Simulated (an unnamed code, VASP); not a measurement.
# Hf2NO2: VASP beside the unnamed code, part 3 of 3

Aim: how closely do two programs agree when they are given the same cell, functional and k mesh? The cell is taken from a series of runs on this material, whose earlier steps may have relaxed, scaled, displaced or heated it; both programs get it as it stands.

VASP 6.6.1 and the unnamed code.

So far: The structure; VASP: zone-centre phonons, PBEsol.

## (3) the unnamed code: zone-centre phonons, PBEsol

Level of this step: the unnamed code beside VASP: Kohn-Sham DFT, plane waves, PBEsol (unnamed code).

The unnamed code runs on its PAW soft_1 files.

The same cell, functional, mesh and smearing now go to the unnamed code, which takes its cutoff from its data sets.

File input.yaml:

```yaml
crystal:
  lattice:
    - [3.1945531815, 0.0, 0.0]
    - [-1.5972765908, 2.7665642089, 0.0]
    - [0.0, 0.0, 32.6]
  atoms:
    - { symbol: "N", position: [0.0, 0.0, 0.3067484663] }
    - { symbol: Hf, position: [0.3333333333, 0.6666666667, 0.3473915091] }
    - { symbol: Hf, position: [0.6666666667, 0.3333333333, 0.2661054235] }
    - { symbol: O, position: [0.6666666667, 0.3333333333, 0.3775401793] }
    - { symbol: O, position: [0.3333333333, 0.6666666667, 0.2359567532] }
  periodic: [true, true, false]
kpoints:
  mp_grid: { grid: [12, 12, 1] }
hamiltonian:
  xc: pbesol
  pseudopotentials: { kind: paw, paw: { folder: soft_1 }, xc_functional: pbe }
scf:
  occupations: { method: methfessel_paxton, width: 0.2 }
output:
  eigenvalues: true
phonons:
  method: dfpt
```

On the command line:

```bash
$ dft run input.yaml --threads 4 --pin off --max-ram 16384MiB --backend cpu --events-out ev --progress --plain --runs-dir out
```

Numbers of over 12 decimals in the logs are rounded to 6 here.

What it wrote:

```text
Warning: crystal.symmetry: narrowed to the stabiliser of the run's FFT grids — unitary ops 12 → 6. A phonons.method: dfpt run fills in the rows of the dynamical matrix that it does not solve by its symmetry operations, which is exact only for operations that map its FFT grids onto themselves: filled in by any other, the frequencies could depend on the order in which like atoms are typed, or, by more than the grids' own error, on where the crystal sits among the grids' points. Excluded: 6 operations. The run can therefore solve more perturbations, solve them on more k-points, or both, and cost more. [rest of the remark cut]
Engine: dft, aarch64-unknown-linux-gnu
Pseudopotentials: kind: paw
Pseudopotential: N, paw, valence charge 5, recommended cutoff 420 eV (normal), soft_1/N.paw
Pseudopotential: Hf, paw, valence charge 26, recommended cutoff 420 eV (normal), soft_1/Hf.paw
Pseudopotential: O, paw, valence charge 6, recommended cutoff 420 eV (normal), soft_1/O.paw
Functional definition: PBEsol
  exchange = pbesol_x
  correlation = pbesol_c
Crystal: 5 atoms, lattice volume = 288.117 Å³
Basis set: ecut = 420 eV, 5737 PW (Γ), exchange–correlation on 48×48×450 points (8 copies of the dense FFT grid, shifted against one another)
Bands: 42, of which v1, the nominal top of the filled ones, is band 35 counted from 1 (34 counted from 0)
Symmetry: 12 space group operations
k-points: 43 of 144 (irreducible under 2 space group operations, time reversal used)
Non-local potential: N, projectors of the file, l = 0: 2, l = 1: 2, l = 2: 1
Non-local potential: Hf, projectors of the file, l = 0: 3, l = 1: 2, l = 2: 2, l = 3: 3
Non-local potential: O, projectors of the file, l = 0: 2, l = 1: 2, l = 2: 1
PAW form: soft (Blöchl's): semilocal exchange-correlation on the pseudo side does not see the compensation charge
PAW frozen core: N, regenerated for the run's functional, and the local potential with it (the file was generated under x = pbe(κ = 0.804, μ = 0.219515), c = pbe(β = 0.066725))
PAW frozen core: Hf, regenerated for the run's functional, and the local potential with it (the file was generated under x = pbe(κ = 0.804, μ = 0.219515), c = pbe(β = 0.066725))
PAW frozen core: O, regenerated for the run's functional, and the local potential with it (the file was generated under x = pbe(κ = 0.804, μ = 0.219515), c = pbe(β = 0.066725))
PAW one-centre angular grid: N, 110 points (default); XC on 64 Gauss nodes
PAW one-centre angular grid: Hf, 590 points (default); XC on 64 Gauss nodes
PAW one-centre angular grid: O, 110 points (default); XC on 64 Gauss nodes
Initial density: superposition of atomic densities (neutral atoms: chi_scale 0, normalization atom)
Initial wavefunctions: pseudopotential atomic-orbital guess
Functional: x = pbesol(κ = 0.804, μ = 0.123457), c = pbesol(β = 0.046)
SCF iter   1: F=—  HF=-32710.883981 eV  |F-HF|=—  |Δ(HF+E_count)|=         —  Δρ=7.48e-2  dr2=1.86e1  ethr=3.10e-3  ⟨swp⟩=10.8  Hψ=10681  notcnv=0
preconditioner: auto → LDOS  [insulator: Δε(μ)=0.234 eV  Ē_g=17.763 eV  σ=0.200 eV  W_gap=0.76  n_scr=22 (ndim 8)  ℏωp=17.6 eV  f_vac=0.764  D(μ)=0.96/eV (n_scr^D=8)  ε∞_Penn≈2.0  β→1.0]
SCF iter   2: F=—  HF=-32711.180257 eV  |F-HF|=—  |Δ(HF+E_count)|=   2.96e-1  S|Δr|=    0.00e0  Δρ=9.35e-2  dr2=2.22e1  ethr=3.10e-3  ⟨swp⟩=5.7  Hψ=6149  notcnv=0  defer=87
SCF iter   3: F=—  HF=-32705.823387 eV  |F-HF|=—  |Δ(HF+E_count)|=    5.36e0  S|Δr|=    0.00e0  Δρ=1.11e-2  dr2=1.44e-1  ethr=3.10e-3  ⟨swp⟩=4.8  Hψ=5559  notcnv=0  defer=85
SCF iter   4: F=—  HF=-32705.833946 eV  |F-HF|=—  |Δ(HF+E_count)|=   1.06e-2  S|Δr|=    0.00e0  Δρ=2.33e-3  dr2=9.99e-3  ethr=2.09e-4  ⟨swp⟩=3.1  Hψ=4690  notcnv=0  defer=85
SCF iter   5: F=—  HF=-32705.819814 eV  |F-HF|=—  |Δ(HF+E_count)|=   1.41e-2  S|Δr|=    0.00e0  Δρ=1.42e-3  dr2=2.81e-3  ethr=1.45e-5  ⟨swp⟩=4.4  Hψ=5078  notcnv=0  defer=85
SCF iter   6: F=—  HF=-32705.818087 eV  |F-HF|=—  |Δ(HF+E_count)|=   1.73e-3  S|Δr|=    0.00e0  Δρ=4.32e-4  dr2=2.13e-4  ethr=4.07e-6  ⟨swp⟩=3.2  Hψ=3848  notcnv=0  defer=85
SCF iter   7: F=—  HF=-32705.818289 eV  |F-HF|=—  |Δ(HF+E_count)|=   2.02e-4  S|Δr|=    0.00e0  Δρ=1.68e-4  dr2=5.29e-5  ethr=3.08e-7  ⟨swp⟩=3.5  Hψ=4508  notcnv=0  defer=85
SCF iter   8: F=—  HF=-32705.818281 eV  |F-HF|=—  |Δ(HF+E_count)|=   8.08e-6  S|Δr|=    0.00e0  Δρ=5.91e-5  dr2=4.56e-6  ethr=7.66e-8  ⟨swp⟩=3.0  Hψ=3917  notcnv=0  defer=85
SCF iter   9: F=—  HF=-32705.818119 eV  |F-HF|=—  |Δ(HF+E_count)|=   1.62e-4  S|Δr|=    0.00e0  Δρ=1.49e-5  dr2=4.51e-7  ethr=6.61e-9  ⟨swp⟩=3.8  Hψ=4683  notcnv=0  defer=85
SCF iter  10: F=—  HF=-32705.818119 eV  |F-HF|=—  |Δ(HF+E_count)|=   4.43e-7  S|Δr|=    0.00e0  Δρ=2.14e-6  dr2=8.80e-9  ethr=6.53e-10  ⟨swp⟩=3.7  Hψ=4451  notcnv=0  defer=85
SCF iter  11: F=—  HF=-32705.818119 eV  |F-HF|=—  |Δ(HF+E_count)|=   6.17e-8  S|Δr|=    0.00e0  Δρ=6.39e-7  dr2=1.43e-9  ethr=1.28e-11  ⟨swp⟩=4.0  Hψ=5069  notcnv=0  defer=85
SCF iter  12: F=—  HF=-32705.818119 eV  |F-HF|=—  |Δ(HF+E_count)|=   1.73e-8  S|Δr|=    0.00e0  Δρ=1.16e-7  dr2=3.68e-11  ethr=2.07e-12  ⟨swp⟩=3.4  Hψ=3990  notcnv=0  defer=85
SCF iter  13: F=-32705.818119 eV  HF=-32705.818119 eV  |F-HF|=1.16e-10  |Δ(HF+E_count)|=  3.31e-10  S|Δr|=    0.00e0  Δρ=2.47e-8  dr2=2.16e-12  ethr=1.00e-12  ⟨swp⟩=27.9  Hψ=21610  notcnv=0
SCF 1 converged in 13 iterations: F = -32705.818119 eV  dr2 = 2.16e-12
  greatest PAW one-centre occupation: 0.998 electrons in one spin orbital (limit 2), on the Hf atom at site 2 (counted from 0), in its partial waves of l = 0
DFPT response loops at Γ: preconditioner auto → none (partly filled bands, converged f_vac=0.779); β = 0.50; Broyden in place of MSR1
SCF converged after 13 iterations
Stability not checked: this state was not tested for a lower state beside it, because cold or Methfessel-Paxton smearing, or corrected tetrahedra, fill the levels in a way that the test cannot read (fill_not_monotonic; see scf.lower_state_search)
Free energy (F): -32705.818119 eV
Harris-Foulkes:  -32705.818119 eV  (|F-HF|=1.16e-10)
Internal energy: -32705.809071 eV  (E = F + TS)
E sigma→0 (E₀):  -32705.815857 eV
Entropy (-TS):   -0.009048 eV (-1.810 meV/atom)
Fermi energy:    -4.629328 eV
--- Per-component energies (eV) ---
  E_band       = -1525.233268
  E_kinetic    = 1281.005631
  E_local      = -322941.734961  (includes V_loc(G=0)·N_el)
  E_nonlocal   = 279.148999
  E_hartree    = 160430.837686
  E_xc         = -730.066711
  E_vxc        = -766.566650  (∫ρ·V_xc dr)
  E_paw        = -15594.130771  (= ΣΔE_a)
  E_vpaw       = -238.763909  (= ΣTr[D̂ρ^β])
  E_aug_tail   = 0.002482  (compensation charges beyond the density's cutoff)
  E_ewald      = 144566.527787
  E_core_change = 2.600787  (= ΣΔE_core)
  E_smearing   = -0.009048  (= −TS)
  E_closure    = 0.000000  (closes the sum)
  Σ components = -32705.818119   (vs F -32705.818119, Δ=0.00e0)
--- Band table (eV; the first three rows and the last of 43) ---
  k-point 0: bands = [... 31 lower, -8.4292, -7.9467, -7.9467, -3.9898, -3.9898, -3.8509, -2.1487, -2.0521, ... 3 higher]
  k-point 1: bands = [... 31 lower, -8.4293, -8.2422, -8.1181, -4.1591, -3.7477, -3.6937, -2.1341, -1.9922, ... 3 higher]
  k-point 2: bands = [... 31 lower, -9.3162, -8.4737, -8.0965, -4.6068, -3.3214, -3.1986, -1.9091, -1.7315, ... 3 higher]
  k-point 42: bands = [... 31 lower, -9.5167, -9.0972, -8.9431, -4.0838, -3.3611, -2.0730, -1.6526, -1.0119, ... 3 higher]
  ° read free of the cell's end (the report's vacuum.weakly_bound_levels)
--- Phonons (Γ-DFPT): 10 representative perturbations + reference, on 43 of 144 k-points (Σ response iterations 53) ---
  ASR residual: 4.019e-5 → 0.000e0 eV/Å²; symmetrization residual: 4.739e-6 eV/Å²
  The last average, over the group as it would stand without the narrowing to the FFT grids, took up to 9.437e-6 eV/Å² of the zone centre's force constants
  ASR residual per site (eV/Å²): 3.65e-5 9.73e-6 8.08e-6 5.35e-6 4.02e-5
  Γ frequencies (cm⁻¹): 0.00 0.00 0.00 74.95 74.95 175.37 329.51 329.51 378.54 378.54 505.10 505.10 529.41 536.23 597.81
  non-analytic LO–TO correction: not included (Born effective charges unavailable; polar crystals: no LO–TO splitting at Γ)
```

The job ended after 3.6 min (4 threads of Arm Neoverse V1, shared host; peak memory 1.8 GiB).

## (4) Comparison

Known differences besides the potentials themselves: the unnamed code cuts the interaction across the vacuum, VASP repeats the sheet without a dipole correction; the data sets hold 69 valence electrons in the unnamed code (on its PAW soft_1 files) and 37 in VASP; the cutoff is 420 eV in the unnamed code and 600 eV in VASP; the unnamed code makes its cores anew for this functional, VASP keeps those of its PBE data sets. Total energies have different zeros and are not compared.

The two programs side by side:

```csv
quantity,unnamed code,VASP,difference
optical mode 1 to 2 (cm⁻¹),75.0,75.4,-0.62 %
optical mode 3 (cm⁻¹),175.4,175.4,-0.01 %
optical mode 4 to 5 (cm⁻¹),329.5,329.8,-0.08 %
optical mode 6 to 7 (cm⁻¹),378.5,379.3,-0.19 %
optical mode 8 to 9 (cm⁻¹),505.1,504.0,+0.23 %
optical mode 10 (cm⁻¹),529.4,529.9,-0.10 %
optical mode 11 (cm⁻¹),536.2,536.3,-0.01 %
optical mode 12 (cm⁻¹),597.8,596.0,+0.31 %
```

Modes are paired by rising frequency, not by their patterns, so a pair may set unlike modes beside each other; they are those without the splitting of longitudinal modes. Where the cell holds vacuum, a pressure given here is an average over it and none of the material.

## (5) What came out

```
r.m.s. difference of the optical zone-centre modes, each program's sorted by frequency (zone-centre phonons, PBEsol) : 0.81 cm⁻¹
difference in optical mode 1 to 2 (zone-centre phonons, PBEsol)                                                      : -0.6 %
```

What this shows: The r.m.s. difference of the optical zone-centre modes, each program's sorted by frequency is 0.81 cm⁻¹ (zone-centre phonons, PBEsol). The data sets hold unlike numbers of valence electrons (69 in the unnamed code and 37 in VASP), so part of the differences may come from the potentials. Among the rows given in per cent, the largest difference of the zone-centre phonons, PBEsol pair is in optical mode 1 to 2, -0.6 %. Such differences can come from data sets, numerical settings and the points named under the comparisons, not from the functional's error against experiment.

[Lines on the potential files, build, host, timing and source positions are cut from VASP's logs without a mark.]

[Logs are printed without paths, hosts, clocks, repeated set-up lines and the standing remarks that a program may print on its own settings, such as how far it seeks lower states.]

[Hosts, paths, dates, database ids (printed as entryN), source tags and the programs' standing remarks are cut or masked in the printed files.]

[VASP runs that did not converge can be left out without a line of their own.]
